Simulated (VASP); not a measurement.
The input files of a VASP run:

**INCAR**
```
SYSTEM = SrCl2
PREC = Accurate
ENCUT = 400
EDIFF = 1E-6
NELM = 100
ALGO = Normal
LREAL = .FALSE.
LASPH = .TRUE.
ISMEAR = 0
SIGMA = 0.05
GGA = PE
LMAXMIX = 4
LWAVE = .FALSE.
LCHARG = .FALSE.
ISIF = 2
IBRION = 2
NSW = 40
EDIFFG = -0.01
```

POSCAR:
```
SrCl2
1
    0.0000000000     3.4900000000     3.4900000000
    3.4900000000     0.0000000000     3.4900000000
    3.4900000000     3.4900000000     0.0000000000
Sr Cl
1 2
Selective dynamics
Direct
 -0.0100286533   0.0100286533   0.0243553009 F F F
  0.2500000000   0.2500000000   0.2500000000 F F F
  0.7500000000   0.7500000000   0.7500000000 F F F
```

**KPOINTS**
```
Automatic mesh
0
Gamma
4 4 4
0 0 0
```

POTCAR, in this order: Sr_sv Cl (PBE.64 set). Program: vasp_std.

### Question
Does this input run properly? What does VASP do?

### Answer
There is a fault: selective dynamics freezes every atom. The run ends without an error. Against the sound run, the energy per atom (σ→0) rises by 0.008 eV/atom; the pressure goes up by 0.20 GPa; the largest force increases by 0.350 eV/Å; the band gap falls by 0.02 eV.

standard output:
```
 POSCAR found type information on POSCAR SrCl
 POSCAR found :  2 types and       3 ions
 Reading from existing POTCAR
 Reading from existing POTCAR
 LDA part: xc-table for (Slater+PW92), standard interpolation
 POSCAR, INCAR and KPOINTS ok, starting setup
 WAVECAR not read
 entering main loop
       N       E                     dE             d eps       ncg     rms          rms(c)
DAV:   1     0.132611552443E+03    0.13261E+03   -0.10039E+04   768   0.109E+03
DAV:   2    -0.520729995676E+01   -0.13782E+03   -0.13620E+03  1032   0.229E+02
DAV:   3    -0.127326230877E+02   -0.75253E+01   -0.75179E+01  1096   0.588E+01
DAV:   4    -0.130383373943E+02   -0.30571E+00   -0.30566E+00  1344   0.873E+00
DAV:   5    -0.130404962231E+02   -0.21588E-02   -0.21588E-02  1120   0.694E-01    0.134E+01
DAV:   6    -0.127404461986E+02    0.30005E+00   -0.78905E-01  1032   0.512E+00    0.868E+00
DAV:   7    -0.127506286730E+02   -0.10182E-01   -0.46717E-01  1216   0.422E+00    0.203E+00
DAV:   8    -0.127545779667E+02   -0.39493E-02   -0.65974E-02   976   0.150E+00    0.322E-01
DAV:   9    -0.127560560292E+02   -0.14781E-02   -0.25666E-03  1088   0.316E-01    0.121E-01
DAV:  10    -0.127573848780E+02   -0.13288E-02   -0.10961E-03   880   0.217E-01    0.301E-02
DAV:  11    -0.127574763934E+02   -0.91515E-04   -0.11941E-04  1240   0.613E-02    0.381E-02
DAV:  12    -0.127574877814E+02   -0.11388E-04   -0.14560E-05   880   0.222E-02    0.132E-02
DAV:  13    -0.127574910356E+02   -0.32542E-05   -0.80206E-06  1088   0.155E-02    0.291E-03
DAV:  14    -0.127574910684E+02   -0.32806E-07   -0.23356E-07   760   0.357E-03
   1 F= -.12757491E+02 E0= -.12757491E+02  d E =-.127575E+02
 curvature:   0.00 expect dE= 0.000E+00 dE for cont linesearch  0.000E+00
 trial: gam= 0.00000 g(F)=  0.000E+00 g(S)=  0.000E+00 ort = 0.000E+00 (trialstep = 0.100E+01)
 search vector abs. value=  0.100E-09
 reached required accuracy - stopping structural energy minimisation
```

OUTCAR:
```
------------------------ aborting loop because EDIFF is reached ----------------------------------------
  FORCE on cell =-STRESS in cart. coord.  units (eV):
  Direction    XX          YY          ZZ          XY          YZ          ZX
  --------------------------------------------------------------------------------------
  Total        0.6073771      0.6491219      0.6585489      0.0764947      0.0000000      0.0000000
  in kB       11.4462357     12.2329326     12.4105870      1.4415696      0.0000000      0.0000000
  external PRESSURE =      12.0299184 kB  Pullay stress =       0.0000000 kB
  volume of cell :       85.02
      direct lattice vectors                 reciprocal lattice vectors
     0.000000000  3.490000000  3.490000000    -0.143266476  0.143266476  0.143266476
     3.490000000  0.000000000  3.490000000     0.143266476 -0.143266476  0.143266476
     3.490000000  3.490000000  0.000000000     0.143266476  0.143266476 -0.143266476
 POSITION                                       TOTAL-FORCE (eV/Angst)
 -----------------------------------------------------------------------------------
      0.12000      3.54000      3.49000        -0.328814     -0.142571      0.000000
      1.74500      1.74500      1.74500         0.164407      0.071286      0.031325
      5.23500      5.23500      5.23500         0.164407      0.071286     -0.031325
 -----------------------------------------------------------------------------------
    total drift:                               -0.000001     -0.000013      0.000000
  FREE ENERGIE OF THE ION-ELECTRON SYSTEM (eV)
  ---------------------------------------------------
  free  energy   TOTEN  =       -12.7574910684 eV

  energy  without entropy=      -12.7574910684  energy(sigma->0) =      -12.75749107

 reached required accuracy - stopping structural energy minimisation
```
(Selected blocks of OUTCAR.)

To mend it, correct POSCAR.
File POSCAR:
```
SrCl2
1
    0.0000000000     3.4900000000     3.4900000000
    3.4900000000     0.0000000000     3.4900000000
    3.4900000000     3.4900000000     0.0000000000
Sr Cl
1 2
Direct
 -0.0100286533   0.0100286533   0.0243553009
  0.2500000000   0.2500000000   0.2500000000
  0.7500000000   0.7500000000   0.7500000000
```
The mended run (PBE GGA, plane waves, VASP's PBE PAW potentials (set 64)) converges, and its OSZICAR ends with
```
   7 F= -.12780525E+02 E0= -.12780525E+02  d E =-.232850E-03
```

The compound is SrCl2 in the fluorite structure. The cell was not relaxed at this level, atoms are displaced from their ideal sites.
